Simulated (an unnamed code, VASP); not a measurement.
# Cross-check of ZnCl2 (1T-ZnCl2 bilayer, AA) between VASP and the unnamed code, part 2 of 2

Aim: how closely do two programs agree when they are given the same cell, functional and k mesh? Of the first pair: The structure shown is the start of the unnamed-code relaxation below; VASP solves that cell, so the two are compared at the walk's first step.

VASP 6.6.1 and the unnamed code.

So far: The starting structure; the unnamed code: relaxation, PBE with D4; VASP: single point, PBE with D4, start cell, pair 1.

**3. VASP: single point, PBE with D4, start cell, pair 1 (continued)**

Level of this step: PBE with D4; plane waves and PAW (Cl, Zn) (VASP).

Numbers of over 12 decimals in the logs are rounded to 6 here.

OUTCAR, selected parts (step 3):

```text
ion  position               nearest neighbor table
   1  0.667  0.333  0.413-   5 2.20   5 2.20   5 2.20
   2  0.333  0.667  0.467-   5 2.20   5 2.20   5 2.20
   3  0.667  0.333  0.533-   6 2.20   6 2.20   6 2.20
   4  0.333  0.667  0.587-   6 2.20   6 2.20   6 2.20
   5  0.000  0.000  0.440-   1 2.20   1 2.20   1 2.20   2 2.20   2 2.20   2 2.20
   6  0.000  0.000  0.560-   3 2.20   3 2.20   3 2.20   4 2.20   4 2.20   4 2.20

  LATTYP: Found a hexagonal cell.
 ALAT       =     3.0643940000
 C/A-ratio  =    15.5409800437

 Subroutine GETGRP returns: Found 12 space group operations
 (whereof 12 operations were pure point group operations)

The static configuration has the point symmetry D_3d.

 Found     19 irreducible k-points:

   k-points           NKPTS =     19   k-points in BZ     NKDIM =     19   number of bands    NBANDS=     32

   dimension x,y,z NGX =    20 NGY =   20 NGZ =  320
   dimension x,y,z NGXF=    40 NGYF=   40 NGZF=  640

   ENCUT  =  400.0 eV  29.40 Ry    5.42 a.u.   5.00  5.00 77.66*2*pi/ulx,y,z

   NELECT =      52.0000    total number of electrons

 k-points in reciprocal lattice and weights: Automatic mesh
   0.00000000  0.00000000  0.00000000       0.007
   0.08333333  0.00000000  0.00000000       0.042
   0.16666667 -0.00000000  0.00000000       0.042
   0.25000000 -0.00000000  0.00000000       0.042
   0.33333333 -0.00000000  0.00000000       0.042
   0.41666667 -0.00000000  0.00000000       0.042
   0.50000000 -0.00000000  0.00000000       0.021
   0.08333333  0.08333333  0.00000000       0.042
   0.16666667  0.08333333  0.00000000       0.083
[...]
0.33333333  0.25000000  0.00000000       0.083
   0.33333333  0.33333333  0.00000000       0.014

 dipolmoment           0.000000      0.000000      0.000004 electrons x Angstroem

 average (electrostatic) potential at core
       1 -98.9315       2 -98.9357       3 -98.9357       4 -98.9315       5 -42.0982
       6 -42.0981

 E-fermi :  -1.4615

 k-point     1 :       0.0000    0.0000    0.0000
  band No.  band energies     occupation
    ...
     22      -4.7469      2.00000
     23      -3.8273      2.00000
     24      -3.8273      2.00000
     25      -3.7945      2.00000
     26      -3.7945      2.00000
     27       1.6964      0.00000
     28       1.8799      0.00000
     29       2.4847      0.00000
     30       2.6068      0.00000
     31       2.6385      0.00000
    ...

 k-point     2 :       0.0833    0.0000    0.0000
  band No.  band energies     occupation
    ...
     22      -4.8764      2.00000
     23      -4.2441      2.00000
     24      -4.2154      2.00000
     25      -3.8842      2.00000
     26      -3.8448      2.00000
     27       1.9119      0.00000
     28       2.0424      0.00000
     29       2.6391      0.00000
     30       2.7594      0.00000
     31       2.8179      0.00000
    ...

 k-point     3 :       0.1667   -0.0000    0.0000
  band No.  band energies     occupation
    ...
     22      -5.2346      2.00000
     23      -5.1523      2.00000
     24      -5.0407      2.00000
     25      -4.0109      2.00000
     26      -3.9580      2.00000
     27       2.4127      0.00000
     28       2.4641      0.00000
     29       3.0889      0.00000
     30       3.2009      0.00000
     31       3.2900      0.00000
    ...

  DFT-D4 for vdW energy calculation

  Edisp (eV):   -1.69670

  Total      28.06601    28.06601    20.03745     0.00000    -0.00000     0.00000
  in kB     116.10435   116.10435    82.89154     0.00000    -0.00000     0.00000
  external pressure =      105.03 kB  Pullay stress =        0.00 kB

  energy-cutoff  :      400.00
  volume of cell :      387.30
      direct lattice vectors                 reciprocal lattice vectors
     3.064394000  0.000000000  0.000000000     0.326328795  0.188406021  0.000000000
    -1.532197000  2.653843000  0.000000000     0.000000000  0.376812042  0.000000000
     0.000000000  0.000000000 47.623686000     0.000000000  0.000000000  0.020997955

 POSITION                                       TOTAL-FORCE (eV/Angst)
 -----------------------------------------------------------------------------------
      1.53220      0.88461     19.65000        -0.000000      0.000000     -3.846817
     -0.00000      1.76923     22.26184         0.000000     -0.000000      3.760510
      1.53220      0.88461     25.36184        -0.000000      0.000000     -3.760510
     -0.00000      1.76923     27.97369         0.000000      0.000000      3.846817
      0.00000      0.00000     20.95592         0.000000      0.000000      0.020091
      0.00000      0.00000     26.66776         0.000000      0.000000     -0.020091
 -----------------------------------------------------------------------------------
    total drift:                               -0.000000     -0.000000      0.000685

  FREE ENERGIE OF THE ION-ELECTRON SYSTEM (eV)
  ---------------------------------------------------
  free  energy   TOTEN  =       -13.1065830366 eV

  energy  without entropy=      -13.1065830366  energy(sigma->0) =      -13.10658304

 vacuum level on the upper side and lower side of the slab         2.536         2.536

 total charge
# of ion       s       p       d       tot
------------------------------------------
    1        1.613   3.647   0.000   5.261
    2        1.614   3.649   0.000   5.263
    3        1.614   3.649   0.000   5.263
    4        1.613   3.647   0.000   5.261
    5        0.528   0.679   9.984  11.191
    6        0.528   0.679   9.984  11.191
--------------------------------------------------
tot          7.510  15.951  19.968  43.430

[... 3 further parts left out ...]
```

**4. Differences**

Known differences besides the potentials themselves: the unnamed code cuts the interaction across the vacuum, VASP repeats the sheet with a dipole correction (LDIPOL); the cutoff is 420 eV in the unnamed code and 400 eV in VASP. Total energies have different zeros and are not compared.

Forces (eV/Å; atoms numbered as in POSCAR):

```
atom       unnamed x, y, z          VASP x, y, z
 Cl1  0.000, 0.000, -3.797  0.000, 0.000, -3.847
 Cl2   0.000, 0.000, 3.717   0.000, 0.000, 3.761
 Cl3  0.000, 0.000, -3.717  0.000, 0.000, -3.761
 Cl4   0.000, 0.000, 3.797   0.000, 0.000, 3.847
 Zn5   0.000, 0.000, 0.024   0.000, 0.000, 0.020
 Zn6  0.000, 0.000, -0.024  0.000, 0.000, -0.020
```

The forces differ by 22 meV/Å r.m.s., which is 1.2 % of the r.m.s. force of 1.793 eV/Å (both taken over all components). Where the cell holds vacuum, a pressure given here is an average over it and none of the material.

**5. The unnamed code: relaxation, PBE with D4**

This run makes the geometry at which the two programs are then compared.

The structure compared here is the end of the unnamed-code relaxation.

This is the run of step 2 again, met here at its other cell.

**6. VASP: single point, PBE with D4, relaxed cell, pair 2**

The same cell, functional, mesh and smearing now go to VASP, with its own data sets.

The input, INCAR:

```
SYSTEM = ZnCl2
PREC = Accurate
ENCUT = 400
EDIFF = 1E-06
NELM = 120
ISMEAR = -1
SIGMA = 0.05
LREAL = .FALSE.
ALGO = Normal
GGA = PE
IVDW = 13
NBANDS = 32
LORBIT = 11
LWAVE = .FALSE.
LCHARG = .FALSE.
ISIF = 2
LDIPOL = .TRUE.
IDIPOL = 3
DIPOL = 0.5 0.5 0.5
LVHAR = .TRUE.
LASPH = .TRUE.
GGA_COMPAT = .FALSE.
EFERMI = MIDGAP
NELMDL = -8
KPAR = 2
```

The input, POSCAR:

```
ZnCl2
1.0
    3.5584426934      0.0000000000      0.0000000000
   -1.7792213467      3.0817017704      0.0000000000
    0.0000000000      0.0000000000     47.6236857556
Cl Zn
4 2
Direct
    0.6666666667      0.3333333333      0.4093619462
    0.3333333333      0.6666666667      0.4670361673
    0.6666666667      0.3333333333      0.5329638327
    0.3333333333      0.6666666667      0.5906380538
    0.0000000000      0.0000000000      0.4382392609
    0.0000000000      0.0000000000      0.5617607391
```

The input, KPOINTS:

```
Automatic mesh
0
Gamma
12 12 1
0 0 0
```

Potentials, in the order of the species: Cl and Zn (PBE family, release 64).

Launch:

```
mpirun -np 2 vasp_std
```

Log:

```text
[... set-up lines as in an earlier step ...]
 entering main loop
       N       E                     dE             d eps       ncg     rms          rms(c)
DAV:   1     0.385633890963E+03    0.38563E+03   -0.17416E+04  1344   0.104E+03
DAV:   2     0.503982736372E+02   -0.33524E+03   -0.32734E+03  1688   0.251E+02
DAV:   3    -0.149325201790E+02   -0.65331E+02   -0.65083E+02  1400   0.111E+02
DAV:   4    -0.169679229451E+02   -0.20354E+01   -0.20293E+01  1496   0.245E+01
[...]
DAV:  23    -0.159928844157E+02   -0.23557E-05   -0.23120E-07  1048   0.221E-03    0.514E-04
DAV:  24    -0.159928857169E+02   -0.13011E-05   -0.10105E-07  1040   0.605E-03    0.314E-04
DAV:  25    -0.159928865378E+02   -0.82098E-06   -0.69224E-08  1000   0.148E-03
   1 F= -.17225699E+02 E0= -.17225699E+02  d E =-.277712E-20
```

Parts of OUTCAR (step 6):

```text
  Edisp (eV):   -1.23281

  Total      -0.10725    -0.10725    -0.09912    -0.00000     0.00000    -0.00000
  in kB      -0.32901    -0.32901    -0.30408    -0.00000     0.00000    -0.00000
  external pressure =       -0.32 kB  Pullay stress =        0.00 kB

 POSITION                                       TOTAL-FORCE (eV/Angst)
 -----------------------------------------------------------------------------------
      1.77922      1.02723     19.49532        -0.000000      0.000000     -0.015758
     -0.00000      2.05447     22.24198         0.000000      0.000000      0.011848
      1.77922      1.02723     25.38170         0.000000     -0.000000     -0.011848
     -0.00000      2.05447     28.12836        -0.000000      0.000000      0.015758
      0.00000      0.00000     20.87057         0.000000      0.000000      0.000201
      0.00000      0.00000     26.75312         0.000000      0.000000     -0.000201
 -----------------------------------------------------------------------------------
    total drift:                               -0.000000     -0.000000     -0.000000

  FREE ENERGIE OF THE ION-ELECTRON SYSTEM (eV)
  ---------------------------------------------------
  free  energy   TOTEN  =       -17.2256993528 eV

  energy  without entropy=      -17.2256993528  energy(sigma->0) =      -17.22569935

[... 1 part as in an earlier step ...]

[... 2 further parts left out ...]
[key lines of the parts left out:]
E-fermi :  -3.6266
```

**7. Comparison**

Both answers:

```
              quantity  unnamed  VASP  difference
gap on the k mesh (eV)   4.394  4.390      +0.004
```

The largest component of a force difference here is 15 meV/Å. A gap on the mesh is an upper bound, since the band edges may lie between its points. Where the cell holds vacuum, a pressure given here is an average over it and none of the material.

**8. Summary of results**

| Quantity | Value |
| --- | --- |
| r.m.s. force difference (single point, PBE with D4, start cell, pair 1) | 1.2 % of the r.m.s. force |
| difference in gap on the k mesh (single point, PBE with D4, relaxed cell, pair 2) | 0.0036 eV |
| r.m.s. force difference (single point, PBE with D4, relaxed cell, pair 2) | 6.6 meV/Å |

In words: The r.m.s. force difference is 6.6 meV/Å (single point, PBE with D4, relaxed cell, pair 2), within the 12 meV/Å picked in this series as the mark of a large difference. Such differences can come from data sets, numerical settings and the points named under the comparisons, not from the functional's error against experiment.

[Lines on the potential files, build, host, timing and source positions are cut from VASP's logs without a mark.]

[Logs are printed without paths, hosts, clocks, repeated set-up lines and the standing remarks that a program may print on its own settings, such as how far it seeks lower states.]

[Hosts, paths, dates, database ids (printed as entryN), source tags and the programs' standing remarks are cut or masked in the printed files.]

[VASP runs that did not converge can be left out without a line of their own.]
